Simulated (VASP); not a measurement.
# SnPt3 (Pm-3m) in VASP: single point with r2SCAN

Aim: the single point of SnPt3 with r2SCAN.

Program: VASP 6.6.1. These are calculated values, not measurements. Logs are shortened: lines on timing, memory, paths and dates and some standing lists are left out, and cuts for length are marked.

## Step 1: The cell of the first run

It takes space group Pm-3m (No. 221, cubic). The conventional cell has a = 4.050 Å, b = 4.050 Å, c = 4.050 Å, α = 90.00°, β = 90.00°, γ = 90.00°. Pt (site symmetry 4/mmm) has 8 Pt at 2.86 Å and 4 Sn at 2.86 Å within 3.8 Å. Within 3.8 Å of Sn (site symmetry m-3m) lie 12 Pt at 2.86 Å.

## Step 2: Single point, r2SCAN

File POSCAR:

```
SnPt3
1.0
    4.0501740000      0.0000000000      0.0000000000
    0.0000000000      4.0501740000      0.0000000000
    0.0000000000      0.0000000000      4.0501740000
Pt Sn
3 1
Direct
    0.5000000000      0.5000000000      0.0000000000
    0.0000000000      0.5000000000      0.5000000000
    0.5000000000      0.0000000000      0.5000000000
    0.0000000000      0.0000000000      0.0000000000
```

File INCAR.step1:

```
SYSTEM = SnPt3
ALGO     = Normal         ! electronic algorithm
EDIFF    = 1E-4           ! SCF threshold, eV
ENCUT    = 520            ! plane-wave cutoff, eV
GGA      = PE             ! functional
ISMEAR   = -1             ! smearing method
LASPH    = .True.         ! aspherical terms in the spheres
LCHARG   = .False.        ! write CHGCAR
LREAL    = .False.        ! projectors in reciprocal space
LWAVE    = .True.         ! write WAVECAR
NBANDS   = 30             ! bands
NELM     = 80             ! most SCF steps
PREC     = Accurate       ! precision mode
SIGMA    = 0.1            ! smearing width, eV
```

File INCAR.step2:

```
SYSTEM = SnPt3
ALGO     = Normal         ! electronic algorithm
EDIFF    = 1E-6           ! SCF threshold, eV
ENCUT    = 520            ! plane-wave cutoff, eV
ISIF     = 2              ! what is computed and relaxed
ISMEAR   = -1             ! smearing method
ISTART   = 1            
LASPH    = .True.         ! aspherical terms in the spheres
LCHARG   = .False.        ! write CHGCAR
LMIXTAU  = .True.       
LREAL    = .False.        ! projectors in reciprocal space
LWAVE    = .False.        ! write WAVECAR
METAGGA  = R2SCAN         ! meta-GGA
NBANDS   = 30             ! bands
NELM     = 80             ! most SCF steps
PREC     = Accurate       ! precision mode
SIGMA    = 0.1            ! smearing width, eV
```

File KPOINTS:

```
k-points
0
Gamma
  8 8 8
  0 0 0
```

Potentials or basis: VASP PAW PBE potentials, release 64 (Pt, Sn_d).

Command:

```bash
$ cat potpaw_PBE.64/Pt/POTCAR potpaw_PBE.64/Sn_d/POTCAR > POTCAR
$ cp INCAR.step1 INCAR
$ mpirun -np 1 vasp_std > vasp.out
$ cp INCAR.step2 INCAR
$ mpirun -np 1 vasp_std > vasp.out
```

OUTCAR:

```text
SYSTEM = SnPt3
   EDIFF = 1E-6
   ENCUT = 520
   ISIF = 2
   ISMEAR = -1
   ISTART = 1
   LASPH = .True.
   LREAL = .False.
   METAGGA = R2SCAN
   NELM = 80
   PREC = Accurate

 ion  position               nearest neighbor table
   1  0.500  0.500  0.000-   2 2.86   3 2.86   4 2.86   2 2.86   3 2.86   3 2.86   4 2.86   3 2.86
                             2 2.86   4 2.86   2 2.86   4 2.86
   2  0.000  0.500  0.500-   1 2.86   3 2.86   4 2.86   1 2.86   4 2.86   3 2.86   4 2.86   4 2.86
                             1 2.86   3 2.86   1 2.86   3 2.86
   3  0.500  0.000  0.500-   1 2.86   2 2.86   4 2.86   1 2.86   4 2.86   1 2.86   2 2.86   1 2.86
                             2 2.86   4 2.86   4 2.86   2 2.86
   4  0.000  0.000  0.000-   1 2.86   2 2.86   3 2.86   2 2.86   3 2.86   1 2.86   2 2.86   2 2.86
                             1 2.86   3 2.86   3 2.86   1 2.86

  LATTYP: Found a simple cubic cell.
 ALAT       =     4.0501740000

  Lattice vectors:

 A1 = (   4.0501740000,   0.0000000000,   0.0000000000)
 A2 = (   0.0000000000,   4.0501740000,   0.0000000000)
 A3 = (   0.0000000000,   0.0000000000,   4.0501740000)

Analysis of symmetry for initial positions (statically):
=====================================================================
 Subroutine PRICEL returns:
 Original cell was already a primitive cell.

 Routine SETGRP: Setting up the symmetry group for a
 simple cubic supercell.

 Subroutine GETGRP returns: Found 48 space group operations
 (whereof 48 operations were pure point group operations)
 out of a pool of 48 trial point group operations.

The static configuration has the point symmetry O_h .

Analysis of symmetry for dynamics (positions and initial velocities):
=====================================================================
 Subroutine PRICEL returns:
 Original cell was already a primitive cell.

 Routine SETGRP: Setting up the symmetry group for a
 simple cubic supercell.

 Subroutine GETGRP returns: Found 48 space group operations
 (whereof 48 operations were pure point group operations)
 out of a pool of 48 trial point group operations.

The dynamic configuration has the point symmetry O_h .

 Subroutine INISYM returns: Found 48 space group operations
 (whereof 48 operations are pure point group operations),
 and found     1 'primitive' translations

----------------------------------------------------------------------------------------

                                     Primitive cell

  volume of cell :      66.4387

  direct lattice vectors                    reciprocal lattice vectors
     4.050174000  0.000000000  0.000000000     0.246902973  0.000000000  0.000000000
     0.000000000  4.050174000  0.000000000     0.000000000  0.246902973  0.000000000
     0.000000000  0.000000000  4.050174000     0.000000000  0.000000000  0.246902973

  length of vectors
     4.050174000  4.050174000  4.050174000     0.246902973  0.246902973  0.246902973

  position of ions in fractional coordinates (direct lattice)
     0.500000000  0.500000000  0.000000000
     0.000000000  0.500000000  0.500000000
     0.500000000  0.000000000  0.500000000
     0.000000000  0.000000000  0.000000000

  ion indices of the primitive-cell ions
   primitive index   ion index
                 1           1
                 2           2
                 3           3
                 4           4

----------------------------------------------------------------------------------------

 KPOINTS: k-points

Automatic generation of k-mesh.
 Grid dimensions read from file:
 generate k-points for:    8    8    8

 Generating k-lattice:

  Cartesian coordinates                     Fractional coordinates (reciprocal lattice)
     0.030862872  0.000000000  0.000000000     0.125000000  0.000000000  0.000000000
     0.000000000  0.030862872  0.000000000     0.000000000  0.125000000  0.000000000
     0.000000000  0.000000000  0.030862872     0.000000000  0.000000000  0.125000000

  Length of vectors
     0.030862872  0.030862872  0.030862872

  Shift w.r.t. Gamma in fractional coordinates (k-lattice)
     0.000000000  0.000000000  0.000000000

 Subroutine IBZKPT returns following result:
 ===========================================

 Found     35 irreducible k-points:

 Following reciprocal coordinates:
            Coordinates               Weight
  0.000000  0.000000  0.000000      1.000000
  0.125000  0.000000  0.000000      6.000000
  0.250000  0.000000  0.000000      6.000000
  0.375000  0.000000  0.000000      6.000000
  0.500000  0.000000  0.000000      3.000000
  0.125000  0.125000  0.000000     12.000000
[... 16 lines left out ...]
  0.375000  0.375000  0.125000     24.000000
  0.500000  0.375000  0.125000     24.000000
 [... further k-points ...]
   k-points           NKPTS =     35   k-points in BZ     NKDIM =     35   number of bands    NBANDS=     30
   number of dos      NEDOS =    301   number of ions     NIONS =      4
   total plane-waves  NPLWV =  27000
   dimension x,y,z NGX =    30 NGY =   30 NGZ =   30
   dimension x,y,z NGXF=    60 NGYF=   60 NGZF=   60
   ions per type =               3   1
   NGX,Y,Z   is equivalent  to a cutoff of  12.31, 12.31, 12.31 a.u.
   NGXF,Y,Z  is equivalent  to a cutoff of  24.63, 24.63, 24.63 a.u.
 SYSTEM =  SnPt3
   PREC   = accura    normal or accurate (medium, high low for compatibility)
   ISTART =      1    job   : 0-new  1-cont  2-samecut
   ICHARG =      0    charge: 1-file 2-atom 10-const
   ISPIN  =      1    spin polarized calculation?
   LNONCOLLINEAR =      F non collinear calculations
   LSORBIT =      F    spin-orbit coupling
   LASPH  =      T    aspherical Exc in radial PAW
   ENCUT  =  520.0 eV  38.22 Ry    6.18 a.u.   7.53  7.53  7.53*2*pi/ulx,y,z
   NELM   =     80;   NELMIN=  2; NELMDL=  0     # of ELM steps
   EDIFF  = 0.1E-05   stopping-criterion for ELM
   LREAL  =      F    real-space projection
   EDIFFG = 0.1E-04   stopping-criterion for IOM
   NSW    =      0    number of steps for IOM
   IBRION =     -1    ionic relax: 0-MD 1-quasi-New 2-CG
   NFREE  =      0    steps in history (QN), initial steepest desc. (CG)
   ISIF   =      2    stress and relaxation
   ISYM   =      2    0-nonsym 1-usesym 2-fastsym
   POTIM  = 0.5000    time-step for ionic-motion
   TEBEG  =    0.0;   TEEND  =   0.0 temperature during run
   PSTRESS=    0.0 pullay stress
   NELECT =      44.0000    total number of electrons
   NUPDOWN=      -1.0000    fix difference up-down
   EMIN   =  10.00;   EMAX   =-10.00  energy-range for DOS
   EFERMI =   0.00;   METHOD = LEGACY
   ISMEAR =    -1;   SIGMA  =   0.10  broadening in eV -4-tet -1-fermi 0-gaus
   EFERMI_NEDOS =   21; number of points for ismear=-14 and -15
   IALGO  =     38    algorithm
   IMIX   =      4    mixing-type and parameters
     AMIX     =   0.40;   BMIX     =  1.00
     AMIX_MAG =   1.60;   BMIX_MAG =  1.00
  volume/ion in A,a.u.               =      16.61       112.09
  Fermi-wavevector in a.u.,A,eV,Ry     =   1.426983  2.696606 27.705266  2.036280
  Thomas-Fermi vector in A             =   2.547201
   LORBIT       =      0    0 simple, 1 ext, 2 COOP (PROOUT), +10 PAW based schemes
   METAGGA = R2SCAN    functional components
   LHFCALC =     F    Hartree Fock is set to
   AEXX    =    0.0000 exact exchange contribution
   IVDW    =     0    specifies the selected vdW correction
   LEPSILON=     F    determine dielectric tensor
   LRPA    =     F    only Hartree local field effects (RPA)
 non-spin polarized calculation
  energy-cutoff  :      520.00
  volume of cell :       66.44
 maximum number of plane-waves:      1806
   NGX = 15   NGY = 15   NGZ = 15

 number of electron      44.0000001 magnetization

 Free energy of the ion-electron system (eV)
  ---------------------------------------------------
  ext. energy  EPLUGINS =         0.00000000
  ---------------------------------------------------
  free energy    TOTEN  =      -180.82275347 eV

  energy without entropy =     -180.78253066  energy(sigma->0) =     -180.80264207

 E-fermi :  11.1474     XC(G=0): -14.0197

 val. band max:       11.1342462061   @ k =   0.5000   0.3750   0.3750
 cond. band min:      11.1792768661   @ k =   0.5000   0.3750   0.3750
 fundamental gap:      0.0450306600
 Fermi energy:        11.1474094754

 k-point     1 :       0.0000    0.0000    0.0000
  band No.  band energies     occupation
      1     -11.5389      2.00000
      2     -11.5389      2.00000
      3     -11.5290      2.00000
      4     -11.5290      2.00000
      5     -11.5290      2.00000
      6      -0.9079      2.00000
[... 22 lines left out ...]
     29      19.3006      0.00000
     30      19.3006      0.00000

 k-point     2 :       0.1250    0.0000    0.0000
  band No.  band energies     occupation
      1     -11.5369      2.00000
      2     -11.5333      2.00000
      3     -11.5287      2.00000
      4     -11.5272      2.00000
      5     -11.5272      2.00000
      6      -0.7303      2.00000
[... 22 lines left out ...]
     29      19.3719      0.00000
     30      20.0526      0.00000

 k-point     3 :       0.2500    0.0000    0.0000
  band No.  band energies     occupation
      1     -11.5322      2.00000
      2     -11.5278      2.00000
      3     -11.5229      2.00000
      4     -11.5229      2.00000
      5     -11.5199      2.00000
      6      -0.2125      2.00000
[... 22 lines left out ...]
     29      18.8676      0.00000
     30      19.7470      0.00000

 k-point     4 :       0.3750    0.0000    0.0000
  band No.  band energies     occupation
      1     -11.5275      2.00000
      2     -11.5269      2.00000
      3     -11.5186      2.00000
      4     -11.5186      2.00000
      5     -11.5065      2.00000
      6       0.5736      2.00000
[... 22 lines left out ...]
     29      18.9983      0.00000
     30      19.4982      0.00000

 k-point     5 :       0.5000    0.0000    0.0000
  band No.  band energies     occupation
      1     -11.5265      2.00000
      2     -11.5256      2.00000
      3     -11.5168      2.00000
      4     -11.5168      2.00000
      5     -11.5009      2.00000
      6       1.1806      2.00000
[... 22 lines left out ...]
     29      18.7466      0.00000
     30      19.8078      0.00000
[... 526 lines left out ...]
     29      20.5619      0.00000
     30      21.4512      0.00000

 k-point    22 :       0.5000    0.2500    0.1250
  band No.  band energies     occupation
      1     -11.5294      2.00000
      2     -11.5234      2.00000
      3     -11.5205      2.00000
      4     -11.5130      2.00000
      5     -11.4911      2.00000
      6       1.6301      2.00000
[... 22 lines left out ...]
     29      20.9298      0.00000
     30      21.2134      0.00000

 k-point    23 :       0.3750    0.3750    0.1250
  band No.  band energies     occupation
      1     -11.5357      2.00000
      2     -11.5219      2.00000
      3     -11.5213      2.00000
      4     -11.5098      2.00000
      5     -11.4873      2.00000
      6       1.6759      2.00000
[... 22 lines left out ...]
     29      20.6601      0.00000
     30      21.3915      0.00000

 k-point    24 :       0.5000    0.3750    0.1250
  band No.  band energies     occupation
      1     -11.5383      2.00000
      2     -11.5216      2.00000
      3     -11.5206      2.00000
      4     -11.5092      2.00000
      5     -11.4834      2.00000
      6       1.9333      2.00000
[... 22 lines left out ...]
     29      19.9568      0.00000
     30      21.4235      0.00000

 [... further k-points ...]
[... 5 lines left out ...]
  --------------------------------------------------------------------------------------
  -------------------------------------------------------------------------------------
  Total       -1.3808245     -1.3808245     -1.3808245      0.0000000     -0.0000000      0.0000000
  in kB      -33.2987578    -33.2987578    -33.2987578      0.0000000     -0.0000000      0.0000000
  external PRESSURE =     -33.2987578 kB  Pullay stress =       0.0000000 kB

 VOLUME and BASIS-vectors are now :
 -----------------------------------------------------------------------------
  energy-cutoff  :      520.00
  volume of cell :       66.44
      direct lattice vectors                 reciprocal lattice vectors
     4.050174000  0.000000000  0.000000000     0.246902973  0.000000000  0.000000000
     0.000000000  4.050174000  0.000000000     0.000000000  0.246902973  0.000000000
     0.000000000  0.000000000  4.050174000     0.000000000  0.000000000  0.246902973

 POSITION                                       TOTAL-FORCE (eV/Angst)
 -----------------------------------------------------------------------------------
      2.02509      2.02509      0.00000         0.000000      0.000000      0.000000
      0.00000      2.02509      2.02509         0.000000      0.000000      0.000000
      2.02509      0.00000      2.02509         0.000000      0.000000      0.000000
      0.00000      0.00000      0.00000         0.000000      0.000000      0.000000
 -----------------------------------------------------------------------------------
    total drift:                                0.000000      0.000000     -0.000000

  FREE ENERGIE OF THE ION-ELECTRON SYSTEM (eV)
  ---------------------------------------------------
  free  energy   TOTEN  =      -180.8227534695 eV

  energy  without entropy=     -180.7825306620  energy(sigma->0) =     -180.80264207
```

It took 6.4 min on 1 thread of AMD EPYC 7R13, shared host; peak memory 0.18 GiB.

Results:

- Free energy: -180.8228 eV
- Pressure: -3.3 GPa
- Band gap on the k mesh: zero (bands 22 and 23 overlap by 0.47 eV)

Caveat: the cell stands under tension; the PAW data sets were made with another functional, which shifts forces and pressure a little; spin-orbit coupling is left out, which moves the levels of the heavy elements.

The gap in the log of VASP goes by the Fermi energy; the results here count the filled bands.